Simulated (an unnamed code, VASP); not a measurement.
## LuSb: VASP beside the unnamed code

Wanted: the spread between two codes on one cell, functional and k mesh. Of the first pair: The structure shown is the start of the unnamed-code relaxation below; VASP solves that cell, so the two are compared at the walk's first step.

Calculated with the unnamed code; plane waves, with VASP 6.6.1 beside it; PBE.

**1. The structure**

The cell holds 2 atoms: 1 Lu and 1 Sb. Cell: a = 5.198 Å, b = 5.198 Å, c = 28.000 Å, α = 90.0°, β = 90.0°, γ = 120.0°. Vacuum lies along c.

**2. The unnamed code: relaxation, PBE**

The unnamed code runs on its default PAW (the set named soft_2) files.

The two programs are compared at the cell with which this relaxation starts, whose forces are those of its first step.

File input.yaml:

```yaml
crystal:
  lattice:
    - [5.1983743321, 0.0, 0.0]
    - [-2.5991871661, 4.50192423, 0.0]
    - [0.0, 0.0, 28.0]
  atoms:
    - { symbol: Lu, position: [0.3333333333, 0.6666666667, 0.4928571429] }
    - { symbol: Sb, position: [0.6666666667, 0.3333333333, 0.5071428571] }
  periodic: [true, true, false]
kpoints:
  mp_grid: { grid: [6, 6, 1] }
hamiltonian:
  xc: pbe
scf:
  occupations: { method: fermi_dirac, width: 0.02 }
relax:
  f_tol: 0.01
  max_steps: 100
  cell: {}
```

Started as:

```
$ dft run input.yaml --threads 4 --pin off --max-ram 13824MiB --backend cpu --events-out ev --progress --plain --runs-dir out
```

Numbers of over 12 decimals in the logs are rounded to 6 here.

Output:

```text
Engine: dft, aarch64-unknown-linux-gnu
Pseudopotentials: kind: paw
Pseudopotential: Lu, paw, valence charge 25, recommended cutoff 420 eV (normal), Lu.paw
Pseudopotential: Sb, paw, valence charge 15, recommended cutoff 420 eV (normal), Sb.paw
Functional definition: PBE
  parameter kappa = 0.804
  parameter beta = 0.066725
  exchange = pbe_x(kappa = kappa, mu = beta*pi^2/3)
  correlation = pbe_c(beta = beta)
Crystal: 2 atoms, lattice volume = 655.275 Å³
Basis set: ecut = 420 eV, 12819 PW (Γ), exchange–correlation on 72×72×384 points (8 copies of the dense FFT grid, shifted against one another)
Bands: 24, of which v1, the nominal top of the filled ones, is band 20 counted from 1 (19 counted from 0)
Symmetry: 6 space group operations
Space group: P3m1 (ITA 156), of the structure as read, at distance tolerance 8.7e-5 Å
k-points: 7 of 36 (time reversal used)
Non-local potential: Lu, projectors of the file, l = 0: 3, l = 1: 2, l = 2: 2, l = 3: 3
Non-local potential: Sb, projectors of the file, l = 0: 2, l = 1: 2, l = 2: 2, l = 3: 2
PAW form: soft (Blöchl's): semilocal exchange-correlation on the pseudo side does not see the compensation charge
PAW one-centre angular grid: Lu, 590 points (default); XC on 64 Gauss nodes
PAW one-centre angular grid: Sb, 590 points (default); XC on 64 Gauss nodes
Initial density: superposition of atomic densities (neutral atoms: chi_scale 0, normalization atom), corrected by the library's trained network
Initial wavefunctions: pseudopotential atomic-orbital guess
Functional: x = pbe(κ = 0.804, μ = 0.219515), c = pbe(β = 0.066725)
SCF iter   1: F=—  HF=-21216.450695 eV  |F-HF|=—  |Δ(HF+E_count)|=         —  Δρ=1.14e-3  dr2=2.21e-2  ethr=1.77e-3  ⟨swp⟩=11.9  Hψ=1085  notcnv=0
preconditioner: auto → Resta (q_TF=auto, 1.712 Å⁻¹)  ε∞=2.0  [insulator: Δε(μ)=1.229 eV  Ē_g=6.795 eV  σ=0.020 eV  W_gap=1.00  n_scr=68 (ndim 8)  ℏωp=6.8 eV  f_vac=0.820  D(μ)=0.00/eV (n_scr^D=0)  ε∞_Penn≈2.0  vacuum switching on, ρ_ref=3.3e-3 e/Å³]
SCF iter   2: F=—  HF=-21216.456134 eV  |F-HF|=—  |Δ(HF+E_count)|=   5.44e-3  Δρ=5.98e-4  dr2=2.91e-3  ethr=5.53e-5  ⟨swp⟩=5.0  Hψ=523  notcnv=0
SCF iter   3: F=—  HF=-21216.458031 eV  |F-HF|=—  |Δ(HF+E_count)|=   1.90e-3  Δρ=3.23e-4  dr2=1.04e-3  ethr=7.29e-6  ⟨swp⟩=3.4  Hψ=351  notcnv=0
SCF iter   4: F=—  HF=-21216.458712 eV  |F-HF|=—  |Δ(HF+E_count)|=   6.81e-4  Δρ=1.56e-4  dr2=1.70e-4  ethr=2.59e-6  ⟨swp⟩=2.9  Hψ=347  notcnv=0
SCF iter   5: F=—  HF=-21216.458829 eV  |F-HF|=—  |Δ(HF+E_count)|=   1.17e-4  Δρ=3.54e-5  dr2=2.53e-5  ethr=4.25e-7  ⟨swp⟩=2.7  Hψ=337  notcnv=0
SCF iter   6: F=—  HF=-21216.458959 eV  |F-HF|=—  |Δ(HF+E_count)|=   1.30e-4  Δρ=2.09e-5  dr2=8.82e-6  ethr=6.32e-8  ⟨swp⟩=3.4  Hψ=379  notcnv=0
SCF iter   7: F=—  HF=-21216.458962 eV  |F-HF|=—  |Δ(HF+E_count)|=   3.14e-6  Δρ=8.29e-6  dr2=5.45e-7  ethr=2.20e-8  ⟨swp⟩=2.1  Hψ=253  notcnv=0
SCF iter   8: F=-21216.458964 eV  HF=-21216.458964 eV  |F-HF|=1.65e-8  |Δ(HF+E_count)|=   2.05e-6  Δρ=3.46e-6  dr2=7.18e-8  ethr=2.50e-10  ⟨swp⟩=8.4  Hψ=986  notcnv=0
SCF 1 converged in 8 iterations: F = -21216.458964 eV  dr2 = 7.18e-8
  greatest PAW one-centre occupation: 0.998 electrons in one spin orbital (limit 2), on the Lu atom at site 0 (counted from 0), in its partial waves of l = 0
relax step   1: F+E_penalty+E_count = -21216.45896415 eV  Δ(F+E_penalty+E_count) = +0.000e0 eV  max|allowed force component| = 3.272e-1 eV/Å  Δτ_max = 0.0000 Å  P = -2.381 N/m  Ω = 655.275 Å³  fix = [c, alpha, beta]  reactions: c -0.000 N/m  (8 SCF iters, dr2 threshold 1.00e-7 eV, accepted)
[...]
relax step   4: F+E_penalty+E_count = -21216.66358288 eV  Δ(F+E_penalty+E_count) = -1.568e-4 eV  max|allowed force component| = 7.914e-3 eV/Å  Δτ_max = 0.0034 Å  P = +0.001 N/m  Ω = 600.484 Å³  energy of the carried Pulay correction = +1.315e-3 eV  fix = [c, alpha, beta]  reactions: c +0.000 N/m  (6 SCF iters, dr2 threshold 1.50e-8 eV, accepted)
[...]
relax step   5: F+E_penalty+E_count = -21216.66365975 eV  Δ(F+E_penalty+E_count) = -7.687e-5 eV  max|allowed force component| = 6.581e-3 eV/Å  Δτ_max = 0.0063 Å  P = -0.014 N/m  Ω = 600.870 Å³  energy of the carried Pulay correction = +1.305e-3 eV  fix = [c, alpha, beta]  reactions: c -0.000 N/m  (9 SCF iters, accepted)
[...]
relax step   6: F+E_penalty+E_count = -21216.66380530 eV  Δ(F+E_penalty+E_count) = -1.456e-4 eV  max|allowed force component| = 7.791e-4 eV/Å  Δτ_max = 0.0226 Å  P = -0.022 N/m  Ω = 601.206 Å³  energy of the carried Pulay correction = +1.297e-3 eV  fix = [c, alpha, beta]  reactions: c -0.000 N/m  (10 SCF iters, accepted)
[...]
relax step   7: F+E_penalty+E_count = -21216.66264285 eV  Δ(F+E_penalty+E_count) = +1.162e-3 eV  max|allowed force component| = 7.786e-4 eV/Å  Δτ_max = 0.0000 Å  P = -0.025 N/m  Ω = 601.206 Å³  fix = [c, alpha, beta]  reactions: c -0.000 N/m  stress off target by 2.49e-2 N/m on what of the cell is left free  SCF on the basis re-selected at this cell (its energy is not comparable with the rows above)  (8 SCF iters)
basis re-selected at this cell: Δ(F+E_penalty+E_count) = +1.162e-3 eV, ΔP = -0.003 N/m vs the last step (what re-selecting the basis moved, of the pressure what is left beyond the Pulay correction that the steps carried, after the strain that the cell walked since its last selection, with what the two solves' SCF thresholds leave and, on support functions, any second-order correction that the steps lacked; it is no m [...]
SCF converged after 8 iterations
Free energy (F): -21216.662643 eV
Harris-Foulkes:  -21216.662643 eV  (|F-HF|=3.64e-12)
Internal energy: -21216.662643 eV  (E = F + TS)
E sigma→0 (E₀):  -21216.662643 eV
Fermi energy:    -4.022915 eV
--- Per-component energies (eV) ---
  E_band       = -828.888109
  E_kinetic    = 622.047579
  E_local      = -52543.993833  (includes V_loc(G=0)·N_el)
  E_nonlocal   = 941.048158
  E_hartree    = 25324.083514
  E_xc         = -354.323040
  E_vxc        = -351.403619  (∫ρ·V_xc dr)
  E_paw        = -11951.343938  (= ΣΔE_a)
  E_vpaw       = -144.753713  (= ΣTr[D̂ρ^β])
  E_aug_tail   = 0.000033  (compensation charges beyond the density's cutoff)
  E_ewald      = 16745.818884
  E_smearing   = -0.000000  (= −TS)
  E_closure    = 0.000000  (closes the sum)
  Σ components = -21216.662643   (vs F -21216.662643, Δ=0.00e0)
--- Forces (eV/Å), atoms counted from 1 ---
  atom   1  Lu     0.00000000    -0.00000000     0.00077788
  atom   2  Sb     0.00000000     0.00000000    -0.00077936
  max |Σ_I F_I| component: 1.48e-6 eV/Å
--- 2D stress c σ (N/m, compression-positive) ---
       -0.024868       0.000000      -0.000000
        0.000000      -0.024868       0.000000
       -0.000000       0.000000      -0.000000
  P = ½ c Tr σ = -0.0249 N/m
--- Relaxed structure (6 steps of the walk, 6 accepted, 1 SCFs on fresh bases) ---
  F+E_penalty+E_count = -21216.66264285 eV   max|allowed force component| = 7.786e-4 eV/Å   (the final SCF, on the basis selected at the relaxed cell)
  cell:  # Å, volume = 601.2059 Å³
    - [4.979288, 2.7650857589024945e-11, 0]
    - [-2.489644, 4.312190, 0]
    - [0, 0, 28.0]
  atoms:
    - { symbol: Lu, position: [0.333333, 0.666667, 0.499893] }
    - { symbol: Sb, position: [0.666667, 0.333333, 0.500107] }
```

Wall time 21 s (4 threads of Arm Neoverse V1, shared host); peak memory 0.84 GiB.

Reading the cycles: dr2 is the Hartree energy of the density residual (eV), the measure of convergence; HF is the Harris–Foulkes estimate of the energy, which meets the free energy F at convergence.

**3. VASP: single point, PBE, start cell, pair 1**

The same cell, functional, mesh and smearing now go to VASP, with its own data sets.

Lines of VASP's logs that name or quote its potential files are left out.

File INCAR:

```
SYSTEM = LuSb
PREC = Accurate
ENCUT = 400
EDIFF = 1E-06
NELM = 120
ISMEAR = -1
SIGMA = 0.02
LREAL = .FALSE.
ALGO = Normal
GGA = PE
NBANDS = 13
LORBIT = 11
LWAVE = .FALSE.
LCHARG = .FALSE.
ISIF = 2
LDIPOL = .TRUE.
IDIPOL = 3
DIPOL = 0.5 0.5 0.5
LVHAR = .TRUE.
LASPH = .TRUE.
GGA_COMPAT = .FALSE.
EFERMI = MIDGAP
NELMDL = -8
```

File POSCAR:

```
LuSb
1.0
    5.1983740000      0.0000000000      0.0000000000
   -2.5991870000      4.5019240000      0.0000000000
    0.0000000000      0.0000000000     28.0000000000
Lu Sb
1 1
Direct
    0.3333333704      0.6666667407      0.4928571429
    0.6666666296      0.3333332593      0.5071428571
```

File KPOINTS:

```
Automatic mesh
0
Gamma
6 6 1
0 0 0
```

Potentials, in the order of the species: Lu_3 and Sb (PBE family, release 64).

Started as:

```
$ mpirun -np 1 vasp_std
```

Output:

```text
[banner, memory and clock lines left out]
running    1 mpi-ranks, on    1 nodes
 distrk:  each k-point on    1 cores,    1 groups
 distr:  one band on    1 cores,    1 groups

 POSCAR found type information on POSCAR LuSb
 POSCAR found :  2 types and       2 ions
 LDA part: xc-table for (Slater+PW92), standard interpolation
 POSCAR, INCAR and KPOINTS ok, starting setup
 FFT: planning ... GRIDC
 FFT: planning ... GRID_SOFT
 FFT: planning ... GRID
 WAVECAR not read
 entering main loop
       N       E                     dE             d eps       ncg     rms          rms(c)
DAV:   1     0.417064899183E+02    0.41706E+02   -0.44853E+03   266   0.536E+02
DAV:   2    -0.323344135545E+01   -0.44940E+02   -0.39618E+02   306   0.121E+02
DAV:   3    -0.905843355884E+01   -0.58250E+01   -0.57406E+01   303   0.376E+01
DAV:   4    -0.928076466282E+01   -0.22233E+00   -0.22134E+00   346   0.774E+00
DAV:   5    -0.928315978552E+01   -0.23951E-02   -0.23930E-02   320   0.875E-01
DAV:   6    -0.928318062070E+01   -0.20835E-04   -0.20829E-04   298   0.841E-02
DAV:   7    -0.928318182976E+01   -0.12091E-05   -0.12088E-05   280   0.384E-02
DAV:   8    -0.928318187131E+01   -0.41543E-07   -0.41569E-07   268   0.739E-03    0.134E+01
DAV:   9    -0.826925650408E+01    0.10139E+01   -0.18786E+00   316   0.138E+01    0.914E+00
DAV:  10    -0.822717236741E+01    0.42084E-01   -0.12704E+00   356   0.113E+01    0.114E+00
DAV:  11    -0.816231851370E+01    0.64854E-01   -0.43448E-01   324   0.857E+00    0.561E-01
DAV:  12    -0.816198194739E+01    0.33657E-03   -0.19414E-02   267   0.921E-01    0.294E-01
DAV:  13    -0.815937647670E+01    0.26055E-02   -0.12351E-02   316   0.136E+00    0.174E-01
DAV:  14    -0.816036174717E+01   -0.98527E-03   -0.28785E-03   235   0.275E-01    0.536E-02
[...]
DAV:  20    -0.816161557742E+01   -0.70276E-04   -0.38415E-06   228   0.130E-02    0.230E-03
DAV:  21    -0.816165148578E+01   -0.35908E-04   -0.18748E-06   254   0.120E-02    0.217E-03
DAV:  22    -0.816167188578E+01   -0.20400E-04   -0.24686E-06   215   0.105E-02    0.657E-04
DAV:  23    -0.816168395859E+01   -0.12073E-04   -0.46963E-07   214   0.324E-03    0.116E-03
DAV:  24    -0.816169300707E+01   -0.90485E-05   -0.38066E-07   199   0.273E-03    0.471E-04
DAV:  25    -0.816169613699E+01   -0.31299E-05   -0.73271E-08   198   0.154E-03    0.253E-04
DAV:  26    -0.816169736126E+01   -0.12243E-05   -0.23894E-08   175   0.748E-04    0.102E-04
DAV:  27    -0.816169800964E+01   -0.64838E-06   -0.13219E-08   167   0.469E-04
   1 F= -.81616980E+01 E0= -.81616980E+01  d E =-.259994E-13
```

OUTCAR, selected parts (step 3):

```text
ion  position               nearest neighbor table
   1  0.333  0.667  0.493-   2 3.03   2 3.03   2 3.03
   2  0.667  0.333  0.507-   1 3.03   1 3.03   1 3.03

  LATTYP: Found a hexagonal cell.
 ALAT       =     5.1983740000
 C/A-ratio  =     5.3862996391

 Subroutine GETGRP returns: Found  6 space group operations
 (whereof  6 operations were pure point group operations)

The static configuration has the point symmetry C_3v.

 Found      7 irreducible k-points:

   k-points           NKPTS =      7   k-points in BZ     NKDIM =      7   number of bands    NBANDS=     13

   dimension x,y,z NGX =    36 NGY =   36 NGZ =  192
   dimension x,y,z NGXF=    72 NGYF=   72 NGZF=  384

   ENCUT  =  400.0 eV  29.40 Ry    5.42 a.u.   8.48  8.48 45.66*2*pi/ulx,y,z

   NELECT =      14.0000    total number of electrons

 k-points in reciprocal lattice and weights: Automatic mesh
   0.00000000  0.00000000  0.00000000       0.028
   0.16666667  0.00000000  0.00000000       0.167
   0.33333333  0.00000000  0.00000000       0.167
   0.50000000  0.00000000  0.00000000       0.083
   0.16666667  0.16666667  0.00000000       0.167
   0.33333333  0.16666667  0.00000000       0.333
   0.33333333  0.33333333  0.00000000       0.056

 dipolmoment           0.000000      0.000000      0.126692 electrons x Angstroem

 average (electrostatic) potential at core
       1 -40.4683       2 -94.5614

 E-fermi :  -3.2677

 k-point     1 :       0.0000    0.0000    0.0000
  band No.  band energies     occupation
    ...
      3     -31.4511      2.00000
      4     -11.5406      2.00000
      5      -4.5768      2.00000
      6      -4.5768      2.00000
      7      -4.1115      2.00000
      8      -2.6662      0.00000
      9      -1.3626      0.00000
     10      -1.3626      0.00000
     11      -0.6610      0.00000
     12       0.1189      0.00000
    ...

 k-point     2 :       0.1667    0.0000    0.0000
  band No.  band energies     occupation
    ...
      3     -31.4515      2.00000
      4     -11.4452      2.00000
      5      -5.0313      2.00000
      6      -4.4710      2.00000
      7      -4.0250      2.00000
      8      -2.4142      0.00000
      9      -1.4071      0.00000
     10      -1.3087      0.00000
     11      -0.5051      0.00000
     12       0.2347      0.00000
    ...

 k-point     3 :       0.3333    0.0000    0.0000
  band No.  band energies     occupation
    ...
      3     -31.4523      2.00000
      4     -11.2390      2.00000
      5      -5.6369      2.00000
      6      -4.2291      2.00000
      7      -3.9403      2.00000
      8      -2.1683      0.00000
      9      -1.4702      0.00000
     10      -1.3798      0.00000
     11      -1.1186      0.00000
     12      -0.2929      0.00000
    ...

  Total       -3.5124399     -3.5124400     -0.1337025      0.0000000      0.0000000      0.0000000
  in kB       -8.5880738     -8.5880740     -0.3269087      0.0000000      0.0000000      0.0000000
  external PRESSURE =      -5.8343522 kB  Pullay stress =       0.0000000 kB

  energy-cutoff  :      400.00
  volume of cell :      655.28
      direct lattice vectors                 reciprocal lattice vectors
     5.198374000  0.000000000  0.000000000     0.192367844  0.111063625  0.000000000
    -2.599187000  4.501924000  0.000000000     0.000000000  0.222127250  0.000000000
     0.000000000  0.000000000 28.000000000     0.000000000  0.000000000  0.035714286

 POSITION                                       TOTAL-FORCE (eV/Angst)
 -----------------------------------------------------------------------------------
      0.00000      3.00128     13.80000         0.000000     -0.000000      0.331492
      2.59919      1.50064     14.20000        -0.000000      0.000000     -0.331492
 -----------------------------------------------------------------------------------
    total drift:                                0.000000      0.000005      0.000246

  FREE ENERGIE OF THE ION-ELECTRON SYSTEM (eV)
  ---------------------------------------------------
  free  energy   TOTEN  =        -8.1616980096 eV

  energy  without entropy=       -8.1616980096  energy(sigma->0) =       -8.16169801

 vacuum level on the upper side and lower side of the slab         1.332         0.352

 total charge
# of ion       s       p       d       tot
------------------------------------------
    1        0.407   6.322   0.681   7.410
    2        1.119   1.362   0.004   2.485
--------------------------------------------------
tot          1.526   7.684   0.685   9.895

[... 3 further parts left out ...]
```

The data set Lu_3 holds the 4f electrons frozen in the core, so no f bands or f moments appear.

**4. Side by side**

Known differences besides the potentials themselves: the unnamed code cuts the interaction across the vacuum, VASP repeats the sheet with a dipole correction (LDIPOL); the data sets hold 40 valence electrons in the unnamed code (on its default PAW (the set named soft_2) files) and 14 in VASP; the cutoff is 420 eV in the unnamed code and 400 eV in VASP. Total energies have different zeros and are not compared.

Forces (eV/Å; atoms numbered as in POSCAR):

| atom | unnamed code x, y, z | VASP x, y, z |
| --- | --- | --- |
| Lu1 | 0.000, 0.000, 0.327 | 0.000, 0.000, 0.331 |
| Sb2 | 0.000, 0.000, -0.327 | 0.000, 0.000, -0.331 |

The forces differ by 2.5 meV/Å r.m.s., which is 1.3 % of the r.m.s. force of 0.191 eV/Å (both taken over all components). Where the cell holds vacuum, a pressure given here is an average over it and none of the material.

**5. The unnamed code: relaxation, PBE**

This run makes the geometry at which the two programs are then compared.

The structure compared here is the end of the unnamed-code relaxation.

This is the run of step 2 again, met here at its other cell.

**6. VASP: single point, PBE, relaxed cell, pair 2**

The same cell, functional, mesh and smearing now go to VASP, with its own data sets.

INCAR is that of step 3.

File POSCAR:

```
LuSb
1.0
    4.9792884768      0.0000000000      0.0000000000
   -2.4896442384      4.3121903137      0.0000000000
    0.0000000000      0.0000000000     28.0000000000
Lu Sb
1 1
Direct
    0.3333333333      0.6666666667      0.4998930631
    0.6666666667      0.3333333333      0.5001069369
```

KPOINTS is that of step 3.

Started as:

```
$ mpirun -np 1 vasp_std
```

Output:

```text
[... set-up lines as in an earlier step ...]
 entering main loop
       N       E                     dE             d eps       ncg     rms          rms(c)
DAV:   1     0.433121653076E+02    0.43312E+02   -0.45864E+03   261   0.552E+02
DAV:   2    -0.396286153784E+01   -0.47275E+02   -0.43273E+02   322   0.118E+02
DAV:   3    -0.922224325493E+01   -0.52594E+01   -0.52033E+01   286   0.356E+01
DAV:   4    -0.935344373941E+01   -0.13120E+00   -0.13062E+00   296   0.578E+00
[...]
DAV:  25    -0.836868781605E+01   -0.10042E-04   -0.66010E-07   233   0.481E-03    0.295E-03
DAV:  26    -0.836869079837E+01   -0.29823E-05   -0.79052E-08   221   0.183E-03    0.312E-03
DAV:  27    -0.836869157519E+01   -0.77683E-06   -0.15724E-08   146   0.423E-03
   1 F= -.83686916E+01 E0= -.83686916E+01  d E =-.943920E-19
```

OUTCAR, selected parts (step 6):

```text
  Total       -0.0627563     -0.0627563     -0.0033720      0.0000000     -0.0000000     -0.0000000
  in kB       -0.1672418     -0.1672418     -0.0089862      0.0000000     -0.0000000     -0.0000000
  external PRESSURE =      -0.1144899 kB  Pullay stress =       0.0000000 kB

 POSITION                                       TOTAL-FORCE (eV/Angst)
 -----------------------------------------------------------------------------------
     -0.00000      2.87479     13.99701        -0.000000     -0.000000      0.000851
      2.48964      1.43740     14.00299         0.000000      0.000000     -0.000851
 -----------------------------------------------------------------------------------
    total drift:                               -0.000000      0.000000      0.000025

  FREE ENERGIE OF THE ION-ELECTRON SYSTEM (eV)
  ---------------------------------------------------
  free  energy   TOTEN  =        -8.3686915752 eV

  energy  without entropy=       -8.3686915752  energy(sigma->0) =       -8.36869158

[... 1 part as in an earlier step ...]

[... 2 further parts left out ...]
[key lines of the parts left out:]
E-fermi :  -3.1357
```

**7. Differences**

What differs besides the data sets and the points named for the pairs above, as far as they apply: the data sets hold 40 valence electrons in the unnamed code (on its default PAW (the set named soft_2) files) and 14 in VASP. Total energies have different zeros and are not compared.

Both answers:

| quantity | unnamed code | VASP | difference |
| --- | --- | --- | --- |
| gap on the k mesh (eV) | 1.656 | 1.629 | +0.028 |

A gap on the mesh is an upper bound, since the band edges may lie between its points. Where the cell holds vacuum, a pressure given here is an average over it and none of the material.

**8. What came out**

| Quantity | Value |
| --- | --- |
| r.m.s. force difference (single point, PBE, start cell, pair 1) | 2.5 meV/Å |
| difference in gap on the k mesh (single point, PBE, relaxed cell, pair 2) | 0.028 eV |

The difference in gap on the k mesh is 0.028 eV (single point, PBE, relaxed cell, pair 2), within the 0.08 eV picked in this series as the mark of a large difference. The data sets hold unlike numbers of valence electrons (40 in the unnamed code and 14 in VASP), so part of the differences may come from the potentials. Such differences can come from data sets, numerical settings and the points named under the comparisons, not from the functional's error against experiment.

[Lines on the potential files, build, host, timing and source positions are cut from VASP's logs without a mark.]

[Logs are printed without paths, hosts, clocks, repeated set-up lines and the standing remarks that a program may print on its own settings, such as how far it seeks lower states.]

[Hosts, paths, dates, database ids (printed as entryN), source tags and the programs' standing remarks are cut or masked in the printed files.]

[VASP runs that did not converge can be left out without a line of their own.]
